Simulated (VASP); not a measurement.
Method: PBE GGA, VASP's PBE PAW potentials (set 64) (plane waves; VASP).

VASP ran on this input.

### KPOINTS
```
Automatic mesh
0
Gamma
5 5 4
0 0 0
```

INCAR:
```
# general
SYSTEM =Te
PREC   =Accurate
ENCUT  =400
LREAL  =.False.
LASPH  =.True.

# electronic loop
EDIFF  =1E-6   # SCF stop (eV)
NELM   =100
ALGO   =Normal   # blocked Davidson
LMAXMIX=4

# smearing
ISMEAR =-1   # Fermi-Dirac
SIGMA  =0.5   # width (eV)

# functional
GGA    =PE

# ions
ISIF   =2   # forces and stress, cell fixed

# output
LWAVE  =.False.
LCHARG =.False.
```

### POSCAR
```
Te
1
    2.1995410000    -3.7812050000     0.0000000000
    2.1995410000     3.7812050000     0.0000000000
    0.0000000000     0.0000000000     5.9697110000
Te
3
Direct
  0.0000000000   0.2630000000   0.6666670000
  0.7370000000   0.7370000000   0.0000000000
  0.2767230000   0.0137230000   0.3333330000
```

POTCAR, in this order: Te (PBE.64 set). Program: vasp_std.

The run wrote:

OUTCAR:
```
 ion  position               nearest neighbor table
   1  0.000  0.263  0.667-   3 2.81   2 2.82   3 3.43   2 3.46   2 3.47   3 3.50
   2  0.737  0.737  0.000-   1 2.82   3 2.86   3 3.42   3 3.45   1 3.46   1 3.47
   3  0.277  0.014  0.333-   1 2.81   2 2.86   2 3.42   1 3.43   2 3.45   1 3.50
  LATTYP: Found a base centered orthorhombic cell.
 ALAT       =     4.3990820000
 B/A-ratio  =     1.7190882098
 C/A-ratio  =     1.3570356270
 Subroutine PRICEL returns:
 Original cell was already a primitive cell.
 Subroutine GETGRP returns: Found  1 space group operations
The static configuration has the point symmetry C_1 .
The dynamic configuration has the point symmetry C_1 .
 Subroutine INISYM returns: Found  1 space group operations
 Subroutine IBZKPT returns following result:
 Found     51 irreducible k-points:

 Following reciprocal coordinates:
            Coordinates               Weight
  0.000000  0.000000  0.000000      1.000000
  0.200000 -0.000000  0.000000      2.000000
 -0.000000  0.200000  0.000000      2.000000
  0.400000  0.000000  0.000000      2.000000
  0.000000  0.400000  0.000000      2.000000
  0.200000  0.200000  0.000000      2.000000
  0.400000  0.200000  0.000000      2.000000
  0.200000  0.400000  0.000000      2.000000
 -0.400000  0.200000  0.000000      2.000000
  0.200000 -0.400000  0.000000      2.000000
 -0.200000  0.200000  0.000000      2.000000
  0.400000  0.400000  0.000000      2.000000
 -0.400000  0.400000  0.000000      2.000000
  0.000000  0.000000  0.250000      2.000000
  0.200000 -0.000000  0.250000      2.000000
 -0.200000  0.000000  0.250000      2.000000
 -0.000000  0.200000 -0.250000      2.000000
  0.000000 -0.200000 -0.250000      2.000000
  0.400000  0.000000  0.250000      2.000000
 -0.400000  0.000000  0.250000      2.000000
  0.000000  0.400000 -0.250000      2.000000
...
```

**OSZICAR**
```
       N       E                     dE             d eps       ncg     rms          rms(c)
DAV:   1     0.675589256524E+02    0.67559E+02   -0.56650E+03  1326   0.894E+02
DAV:   2    -0.516936872345E+01   -0.72728E+02   -0.69801E+02  1734   0.146E+02
DAV:   3    -0.974647603462E+01   -0.45771E+01   -0.45126E+01  1576   0.414E+01
DAV:   4    -0.983678261218E+01   -0.90307E-01   -0.90136E-01  1776   0.697E+00
DAV:   5    -0.983799214723E+01   -0.12095E-02   -0.12094E-02  1622   0.699E-01    0.132E+01
DAV:   6    -0.983156740341E+01    0.64247E-02   -0.10744E-02  1441   0.731E-01    0.823E+00
DAV:   7    -0.983184165820E+01   -0.27425E-03   -0.21528E-02  1416   0.107E+00    0.206E-01
DAV:   8    -0.983163688023E+01    0.20478E-03   -0.33416E-03  1351   0.378E-01    0.115E-01
DAV:   9    -0.983165783030E+01   -0.20950E-04   -0.10423E-04  1712   0.766E-02    0.758E-02
DAV:  10    -0.983168357235E+01   -0.25742E-04   -0.27836E-05  1356   0.378E-02    0.219E-02
DAV:  11    -0.983168317053E+01    0.40182E-06   -0.69417E-06  1386   0.179E-02
   1 F= -.98316832E+01 E0= -.91852516E+01  d E =-.129286E+01
```

### OUTCAR
```
------------------------ aborting loop because EDIFF is reached ----------------------------------------
  FORCE on cell =-STRESS in cart. coord.  units (eV):
  Direction    XX          YY          ZZ          XY          YZ          ZX
  --------------------------------------------------------------------------------------
  Total        2.1221395      2.2795012      3.2429547      0.0410779      0.1536220     -0.1515016
  in kB       34.2404070     36.7794149     52.3245959      0.6627866      2.4786688     -2.4444555
  external PRESSURE =      41.1148059 kB  Pullay stress =       0.0000000 kB
  volume of cell :       99.30
      direct lattice vectors                 reciprocal lattice vectors
     2.199541000 -3.781205000  0.000000000     0.227320155 -0.132232979  0.000000000
     2.199541000  3.781205000  0.000000000     0.227320155  0.132232979  0.000000000
     0.000000000  0.000000000  5.969711000     0.000000000  0.000000000  0.167512297
 POSITION                                       TOTAL-FORCE (eV/Angst)
 -----------------------------------------------------------------------------------
      0.57848      0.99446      3.97981         0.404668      0.651571      0.016642
      3.24212      0.00000      0.00000        -0.657171     -0.021435      0.057335
      0.63885     -0.99446      1.98990         0.252503     -0.630136     -0.073977
 -----------------------------------------------------------------------------------
    total drift:                               -0.000031      0.000007     -0.000023
  FREE ENERGIE OF THE ION-ELECTRON SYSTEM (eV)
  ---------------------------------------------------
  free  energy   TOTEN  =        -9.8316831705 eV

  energy  without entropy=       -8.5388199625  energy(sigma->0) =       -9.18525157
```
(Selected blocks of OUTCAR.)

File OUTCAR:
```
 val. band max:        6.1222274791   @ k =   0.4000   0.2000   0.5000

 cond. band min:       6.7510022952   @ k =   0.0000   0.0000   0.5000


 Fermi energy:         6.3369029333

 k-point     1 :       0.0000    0.0000    0.0000
  band No.  band energies     occupation
      1      -7.5494      2.00000
      2      -4.1976      2.00000
      3      -4.1477      2.00000
      4       3.2116      1.99615
      5       3.4683      1.99357
      6       3.5574      1.99232
      7       4.5513      1.94529
      8       4.6355      1.93558
      9       5.4738      1.69787
     10       7.2554      0.27483
     11       7.2919      0.25795
     12       8.0360      0.06471
     13      11.0736      0.00015

 k-point     2 :       0.2000   -0.0000    0.0000
  band No.  band energies     occupation
      1      -7.2729      2.00000
      2      -4.2889      2.00000
      3      -4.0468      2.00000
      4       1.8156      1.99976
      5       2.5146      1.99904
      6       3.0739      1.99707
      7       5.0245      1.86489
      8       5.2379      1.80015
      9       5.4103      1.72901
     10       7.1817      0.31165
     11       7.3397      0.23725
     12       7.9249      0.08016
     13      10.3682      0.00063

 k-point     3 :      -0.0000    0.2000    0.0000
  band No.  band energies     occupation
      1      -7.2764      2.00000
      2      -4.2538      2.00000
      3      -4.0781      2.00000
      4       1.8061      1.99977
      5       2.5762      1.99892
      6       3.0242      1.99735
      7       5.0006      1.87079
      8       5.2865      1.78197
      9       5.4272      1.72097
     10       7.1246      0.34288
     11       7.3165      0.24709
     12       7.9447      0.07716
     13      10.3274      0.00068

 k-point     4 :       0.4000    0.0000    0.0000
  band No.  band energies     occupation
      1      -6.6187      2.00000
      2      -4.7610      2.00000
      3      -3.8574      2.00000
...
```

Unless said otherwise, spin-orbit coupling is left out, though it shifts the bands of the heavy elements here.

The compound is Te in the trig structure. The cell was not relaxed at this level and is slightly distorted from hexagonal, and atoms are displaced from their ideal sites. The run is one of a series of settings (ISMEAR = -1, SIGMA = 0.5 against the base run), some of them coarse on purpose. The Fermi-Dirac width of 0.5 eV is very large, so the energy, forces and pressure are those of hot electrons, not of the ground state. The band edges are the extremes on this k-mesh, which misses the H point, near which trigonal Te has its gap, so they make the gap look too wide.
